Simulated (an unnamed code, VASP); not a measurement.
# Cross-check of SrCl2 (1T-SrCl2 monolayer) between VASP and the unnamed code

One calculation is typed for both programs; each brings its own data sets. How far apart do they land? Of the first pair: The structure shown is the start of the unnamed-code relaxation below; VASP solves that cell, so the two are compared at the walk's first step.

Program: the unnamed code. Level of theory: plane waves, with VASP 6.6.1 beside it; PBE with D3(BJ). Results are calculated unless marked as measured.

## 1. The structure

The cell holds 3 atoms: 2 Cl and 1 Sr. Its edges and angles: a = 4.008 Å, b = 4.008 Å, c = 37.971 Å, α = 90.0°, β = 90.0°, γ = 120.0°. Vacuum lies along c.

Structure file:

```cif
data_structure
_symmetry_space_group_name_H-M 'P 1'
_symmetry_Int_Tables_number 1
_cell_length_a 4.0081
_cell_length_b 4.0081
_cell_length_c 37.9708
_cell_angle_alpha 90.000
_cell_angle_beta 90.000
_cell_angle_gamma 120.000
_cell_volume 528.26
loop_
_atom_site_label
_atom_site_type_symbol
_atom_site_fract_x
_atom_site_fract_y
_atom_site_fract_z
_atom_site_occupancy
Cl1 Cl 0.66667 0.33333 0.45430 1
Cl2 Cl 0.33333 0.66667 0.54570 1
Sr3 Sr 0.00000 0.00000 0.50000 1
```

## 2. The unnamed code: relaxation, PBE with D3(BJ)

The unnamed code runs on its PAW soft_1 files.

The two programs are compared at the cell with which this relaxation starts, whose forces are those of its first step.

Input file input.yaml:

```yaml
crystal:
  lattice:
    - [4.008065, 0.0, 0.0]
    - [-2.0040325, 3.47108611, 0.0]
    - [0.0, 0.0, 37.9708469123]
  atoms:
    - { symbol: Cl, position: [0.6666666667, 0.3333333333, 0.4542958981] }
    - { symbol: Sr, position: [0.0, 0.0, 0.5] }
    - { symbol: Cl, position: [0.3333333333, 0.6666666667, 0.5457041019] }
  periodic: [true, true, false]
kpoints:
  mp_grid: { grid: [12, 12, 1] }
hamiltonian:
  xc: pbe
  dispersion: d3bj
  pseudopotentials: { kind: paw, paw: { folder: soft_1 } }
scf:
  occupations: { method: fermi_dirac, width: 0.05 }
  convergence: { dr2_threshold: 1.0e-09 }
relax:
  f_tol: 0.004
  max_steps: 90
  cell: {}
output:
  write_potential: true
  write_density: true
  volumetric_format: npy
```

The run is started by

```console
$ dft run input.yaml --threads 2 --pin off --max-ram 3072MiB --backend cpu --events-out ev --progress --plain --runs-dir out
```

Numbers of over 12 decimals in the logs are rounded to 6 here.

The program printed:

```text
Warning: relax.cell: scf.convergence.dr2_threshold = 1e-9 eV is looser than the 1.65322305581e-10 eV advised for a relaxation that steers and ends on the stress (1e-10 eV for each atom of the cell: 3, times the square of relax.cell.stress_2d_tol = 0.05 N/m over 13.5 Å (the atoms' height at the walk's start and 5 Å past either face), 3.712e-2 GPa, over a crystal's default 0.05). What an SCF threshold leaves in a stress goes as its square root, and in the free energy as the threshold itself, and one threshold admits the most on a small cell: [figures from the program's tests cut] Set scf.convergence.dr2_threshold to 1.65322305581e-10 eV or tighter. [rest of the remark cut]
Engine: dft, x86_64-unknown-linux-gnu
Pseudopotentials: kind: paw
Pseudopotential: Cl, paw, valence charge 7, recommended cutoff 420 eV (normal), soft_1/Cl.paw
Pseudopotential: Sr, paw, valence charge 10, recommended cutoff 420 eV (normal), soft_1/Sr.paw
Functional definition: PBE
  parameter kappa = 0.804
  parameter beta = 0.066725
  exchange = pbe_x(kappa = kappa, mu = beta*pi^2/3)
  correlation = pbe_c(beta = beta)
Crystal: 3 atoms, lattice volume = 528.263 Å³
Basis set: ecut = 420 eV, 10351 PW (Γ), exchange–correlation on 54×54×512 points (8 copies of the dense FFT grid, shifted against one another)
Bands: 16, of which v1, the nominal top of the filled ones, is band 12 counted from 1 (11 counted from 0)
Symmetry: 12 space group operations
Space group: P-3m1 (ITA 164), of the structure as read, at distance tolerance 8.1e-5 Å
k-points: 19 of 144
Non-local potential: Cl, projectors of the file, l = 0: 2, l = 1: 2, l = 2: 1
Non-local potential: Sr, projectors of the file, l = 0: 3, l = 1: 2, l = 2: 2
PAW form: soft (Blöchl's): semilocal exchange-correlation on the pseudo side does not see the compensation charge
PAW one-centre angular grid: Cl, 110 points (default); XC on 64 Gauss nodes
PAW one-centre angular grid: Sr, 110 points (default); XC on 64 Gauss nodes
Initial density: superposition of atomic densities (neutral atoms: chi_scale 0, normalization atom)
Initial wavefunctions: pseudopotential atomic-orbital guess
Functional: x = pbe(κ = 0.804, μ = 0.219515), c = pbe(β = 0.066725)
SCF iter   1: F=—  HF=-5710.987188 eV  |F-HF|=—  |Δ(HF+E_count)|=         —  Δρ=1.15e-2  dr2=1.29e0  ethr=3.10e-3  ⟨swp⟩=24.1  Hψ=4670  notcnv=0
preconditioner: auto → Resta (q_TF=auto, 1.630 Å⁻¹)  ε∞=1.3  [insulator: Δε(μ)=5.742 eV  Ē_g=14.130 eV  σ=0.050 eV  W_gap=1.00  n_scr=18 (ndim 8)  ℏωp=7.6 eV  f_vac=0.800  D(μ)=0.00/eV (n_scr^D=0)  ε∞_Penn≈1.3  vacuum switching on, ρ_ref=1.4e-2 e/Å³]
SCF iter   2: F=—  HF=-5710.654613 eV  |F-HF|=—  |Δ(HF+E_count)|=   3.33e-1  Δρ=4.55e-3  dr2=9.11e-2  ethr=3.10e-3  ⟨swp⟩=4.1  Hψ=837  notcnv=0
SCF iter   3: F=—  HF=-5710.674523 eV  |F-HF|=—  |Δ(HF+E_count)|=   1.99e-2  Δρ=1.98e-3  dr2=2.44e-2  ethr=3.80e-4  ⟨swp⟩=4.5  Hψ=699  notcnv=0
SCF iter   4: F=—  HF=-5710.684234 eV  |F-HF|=—  |Δ(HF+E_count)|=   9.71e-3  Δρ=7.19e-4  dr2=4.96e-3  ethr=1.02e-4  ⟨swp⟩=4.4  Hψ=779  notcnv=0
SCF iter   5: F=—  HF=-5710.684326 eV  |F-HF|=—  |Δ(HF+E_count)|=   9.20e-5  Δρ=1.24e-4  dr2=4.62e-5  ethr=2.07e-5  ⟨swp⟩=3.2  Hψ=586  notcnv=0
SCF iter   6: F=—  HF=-5710.684391 eV  |F-HF|=—  |Δ(HF+E_count)|=   6.54e-5  Δρ=4.19e-5  dr2=7.86e-6  ethr=1.93e-7  ⟨swp⟩=3.5  Hψ=749  notcnv=0
SCF iter   7: F=—  HF=-5710.684402 eV  |F-HF|=—  |Δ(HF+E_count)|=   1.02e-5  Δρ=1.54e-5  dr2=9.73e-7  ethr=3.27e-8  ⟨swp⟩=2.9  Hψ=589  notcnv=0
SCF iter   8: F=—  HF=-5710.684502 eV  |F-HF|=—  |Δ(HF+E_count)|=   1.00e-4  Δρ=1.38e-6  dr2=2.37e-8  ethr=4.05e-9  ⟨swp⟩=3.7  Hψ=649  notcnv=0
SCF iter   9: F=-5710.684502 eV  HF=-5710.684502 eV  |F-HF|=1.29e-10  |Δ(HF+E_count)|=   1.73e-9  Δρ=3.07e-7  dr2=4.70e-10  ethr=4.17e-12  ⟨swp⟩=12.1  Hψ=3223  notcnv=0
SCF 1 converged in 9 iterations: F = -5710.684502 eV  dr2 = 4.70e-10
  greatest PAW one-centre occupation: 0.987 electrons in one spin orbital (limit 2), on the Sr atom at site 1 (counted from 0), in its partial waves of l = 0
relax step   1: F+E_penalty+E_count = -5710.68450161 eV  Δ(F+E_penalty+E_count) = +0.000e0 eV  max|allowed force component| = 5.008e-1 eV/Å  Δτ_max = 0.0000 Å  P = +1.907 N/m  Ω = 528.263 Å³  fix = [c, alpha, beta]  reactions: c +0.000 N/m  (9 SCF iters, accepted)
[...]
relax step   5: F+E_penalty+E_count = -5710.98021097 eV  Δ(F+E_penalty+E_count) = -1.573e-3 eV  max|allowed force component| = 1.938e-3 eV/Å  Δτ_max = 0.0072 Å  P = +0.014 N/m  Ω = 636.389 Å³  energy of the carried Pulay correction = -3.628e-4 eV  fix = [c, alpha, beta]  reactions: c +0.000 N/m  (6 SCF iters, accepted)
[...]
relax step   6: F+E_penalty+E_count = -5710.98085945 eV  Δ(F+E_penalty+E_count) = -6.485e-4 eV  max|allowed force component| = 1.640e-3 eV/Å  Δτ_max = 0.0000 Å  P = +0.016 N/m  Ω = 636.389 Å³  fix = [c, alpha, beta]  reactions: c +0.000 N/m  stress off target by 1.62e-2 N/m on what of the cell is left free  SCF on the basis re-selected at this cell (its energy is not comparable with the rows above)  (5 SCF iters)
basis re-selected at this cell: Δ(F+E_penalty+E_count) = -6.485e-4 eV, ΔP = +0.002 N/m vs the last step (what re-selecting the basis moved, of the pressure what is left beyond the Pulay correction that the steps carried, after the strain that the cell walked since its last selection, with what the two solves' SCF thresholds leave and, on support functions, any second-order correction that the steps lacked; it is no measure of the basis error at this ecutwfc). The dense FFT grid was sized anew with the basis: this SCF ran on 30×30×256 points, the steps before it on 27×27×256, so part of this shift can come from that change (see relax.cell in the input reference). [rest of the remark cut]
WARN: The output density's exchange-correlation potential varies sharply where the density is thin. Do not read a vacuum level from v_tot or v_xc, or from such a field of the output density. On a cell that repeats whose density bears no net charge and no dipole along the vacuum's axis use v_es (v_loc + v_h of the components); under efield.dipole_correction with no amplitude use v_es + v_field, which holds any externa [...]
SCF converged after 5 iterations
Free energy (F): -5710.980859 eV
Harris-Foulkes:  -5710.980859 eV  (|F-HF|=1.68e-8)
Internal energy: -5710.980859 eV  (E = F + TS)
E sigma→0 (E₀):  -5710.980859 eV
Fermi energy:    -4.991102 eV
--- Per-component energies (eV) ---
  E_band       = -399.379010
  E_kinetic    = 539.337268
  E_local      = -26412.555573  (includes V_loc(G=0)·N_el)
  E_nonlocal   = 295.574799
  E_hartree    = 12808.469007
  E_xc         = -391.689063
  E_vxc        = -390.351457  (∫ρ·V_xc dr)
  E_paw        = -4008.679135  (= ΣΔE_a)
  E_vpaw       = -48.322697  (= ΣTr[D̂ρ^β])
  E_aug_tail   = 0.000199  (compensation charges beyond the density's cutoff)
  E_ewald      = 11458.943945
  E_disp       = -0.382307  (pairwise vdW)
  E_smearing   = -0.000000  (= −TS)
  E_closure    = -0.000000  (closes the sum)
  Σ components = -5710.980859   (vs F -5710.980859, Δ=0.00e0)
--- Forces (eV/Å), atoms counted from 1 ---
  atom   1  Cl     0.00000000     0.00000000    -0.00164043
  atom   2  Sr     0.00000000    -0.00000000     0.00000000
  atom   3  Cl     0.00000000    -0.00000000     0.00164043
  max |Σ_I F_I| component: 1.31e-31 eV/Å
--- 2D stress c σ (N/m, compression-positive) ---
        0.016188       0.000000      -0.000000
        0.000000       0.016188      -0.000000
       -0.000000      -0.000000       0.000000
  P = ½ c Tr σ = 0.0162 N/m
--- Band table (eV; the first three rows and the last of 19) ---
  k-point 0: bands = [... 8 lower, -8.9672, -8.1603, -8.1603, -8.1087, -2.1492, -1.0535, -1.0535, -0.8393]
  k-point 1: bands = [... 8 lower, -8.9515, -8.2319, -8.1822, -8.0795, -2.0059, -1.1595 (-1.1595°), -0.9713, -0.8096]
  k-point 2: bands = [... 8 lower, -8.9080, -8.3944, -8.2415, -8.0277, -1.6757 (-1.6757°), -1.2708 (-1.2708°), -0.7438, -0.7376]
  k-point 18: bands = [... 8 lower, -8.9877, -8.3983, -8.3708, -8.3708, -0.9489, -0.7151, -0.7151, 0.9653]
  ° read free of the cell's end (the report's vacuum.weakly_bound_levels)
--- Relaxed structure (5 steps of the walk, 5 accepted, 1 SCFs on fresh bases) ---
  F+E_penalty+E_count = -5710.98085945 eV   max|allowed force component| = 1.640e-3 eV/Å   (the final SCF, on the basis selected at the relaxed cell)
  cell:  # Å, volume = 636.3890 Å³
    - [4.399171, 0, 0]
    - [-2.199586, 3.809794, 0]
    - [0, 0, 37.9708469123]
  atoms:
    - { symbol: Cl, position: [0.666667, 0.333333, 0.462766] }
    - { symbol: Sr, position: [0, 0, 0.5] }
    - { symbol: Cl, position: [0.333333, 0.666667, 0.537234] }
```

Wall time 21 s (2 threads of Intel Xeon 6975P-C (Granite Rapids), shared host); peak memory 0.79 GiB.

Reading the cycles: dr2 is the Hartree energy of the density residual (eV), the measure of convergence; HF is the Harris–Foulkes estimate of the energy, which meets the free energy F at convergence.

## 3. VASP: single point, PBE with D3(BJ), start cell, pair 1

The same cell, functional, mesh and smearing now go to VASP, with its own data sets.

Lines of VASP's logs that name or quote its potential files are left out.

Input file INCAR:

```
SYSTEM = SrCl2
PREC = Accurate
ENCUT = 400
EDIFF = 1E-06
NELM = 120
ISMEAR = -1
SIGMA = 0.05
LREAL = .FALSE.
ALGO = Normal
GGA = PE
IVDW = 12
NBANDS = 18
LORBIT = 11
LWAVE = .FALSE.
LCHARG = .FALSE.
ISIF = 2
LDIPOL = .TRUE.
IDIPOL = 3
DIPOL = 0.5 0.5 0.5
LVHAR = .TRUE.
LASPH = .TRUE.
GGA_COMPAT = .FALSE.
EFERMI = MIDGAP
NELMDL = -8
```

Input file POSCAR:

```
SrCl2
1.0
    4.0080650000      0.0000000000      0.0000000000
   -2.0040320000      3.4710860000      0.0000000000
    0.0000000000      0.0000000000     37.9708470000
Cl Sr
2 1
Direct
    0.6666665484      0.3333334294      0.4542958971
    0.3333332022      0.6666665706      0.5457041029
    0.0000000000      0.0000000000      0.4999999868
```

Input file KPOINTS:

```
Automatic mesh
0
Gamma
12 12 1
0 0 0
```

PAW data sets: Cl and Sr_sv (PBE family, release 64).

The run is started by

```console
$ mpirun -np 1 vasp_std
```

The program printed:

```text
[banner, memory and clock lines left out]
running    1 mpi-ranks, on    1 nodes
 distrk:  each k-point on    1 cores,    1 groups
 distr:  one band on    1 cores,    1 groups

 POSCAR found type information on POSCAR ClSr
 POSCAR found :  2 types and       3 ions
 LDA part: xc-table for (Slater+PW92), standard interpolation
 POSCAR, INCAR and KPOINTS ok, starting setup
 FFT: planning ... GRIDC
 FFT: planning ... GRID_SOFT
 FFT: planning ... GRID
 WAVECAR not read
 entering main loop
       N       E                     dE             d eps       ncg     rms          rms(c)
DAV:   1     0.146517324119E+03    0.14652E+03   -0.81633E+03   948   0.730E+02
DAV:   2     0.135692856732E+02   -0.13295E+03   -0.12833E+03   952   0.161E+02
DAV:   3    -0.118199010028E+02   -0.25389E+02   -0.25352E+02  1020   0.684E+01
DAV:   4    -0.125925513111E+02   -0.77265E+00   -0.77183E+00  1104   0.125E+01
DAV:   5    -0.126028530553E+02   -0.10302E-01   -0.10293E-01  1134   0.121E+00
DAV:   6    -0.126029781375E+02   -0.12508E-03   -0.12502E-03  1046   0.147E-01
DAV:   7    -0.126029824615E+02   -0.43240E-05   -0.43237E-05  1144   0.217E-02
DAV:   8    -0.126029825488E+02   -0.87233E-07   -0.87243E-07   984   0.363E-03    0.174E+01
DAV:   9    -0.122741667867E+02    0.32882E+00   -0.74672E-01   866   0.464E+00    0.112E+01
DAV:  10    -0.122910490987E+02   -0.16882E-01   -0.68392E-01   996   0.472E+00    0.112E+00
DAV:  11    -0.122739473576E+02    0.17102E-01   -0.10972E-01   896   0.180E+00    0.711E-01
DAV:  12    -0.122743465580E+02   -0.39920E-03   -0.31478E-03  1024   0.346E-01    0.436E-01
DAV:  13    -0.122745420428E+02   -0.19548E-03   -0.70637E-04   976   0.161E-01    0.191E-01
DAV:  14    -0.122745988008E+02   -0.56758E-04   -0.33861E-04  1008   0.112E-01    0.291E-02
[...]
DAV:  18    -0.122752035058E+02   -0.12344E-03   -0.17398E-05   974   0.151E-02    0.918E-03
DAV:  19    -0.122752503058E+02   -0.46800E-04   -0.13209E-06   952   0.496E-03    0.453E-03
DAV:  20    -0.122752941278E+02   -0.43822E-04   -0.12657E-06   892   0.429E-03    0.829E-04
DAV:  21    -0.122753105876E+02   -0.16460E-04   -0.15707E-07   864   0.164E-03    0.107E-03
DAV:  22    -0.122753349653E+02   -0.24378E-04   -0.76111E-07   774   0.256E-03    0.985E-04
DAV:  23    -0.122753389937E+02   -0.40284E-05   -0.68462E-08   778   0.991E-04    0.340E-04
DAV:  24    -0.122753417443E+02   -0.27507E-05   -0.38725E-08   794   0.652E-04    0.285E-04
DAV:  25    -0.122753419167E+02   -0.17236E-06   -0.47971E-09   768   0.270E-04
   1 F= -.12715062E+02 E0= -.12715062E+02  d E =0.000000E+00
```

(Continued in part 2 of 2.)

[Lines on the potential files, build, host, timing and source positions are cut from VASP's logs without a mark.]

[Logs are printed without paths, hosts, clocks, repeated set-up lines and the standing remarks that a program may print on its own settings, such as how far it seeks lower states.]

[Hosts, paths, dates, database ids (printed as entryN), source tags and the programs' standing remarks are cut or masked in the printed files.]

[VASP runs that did not converge can be left out without a line of their own.]
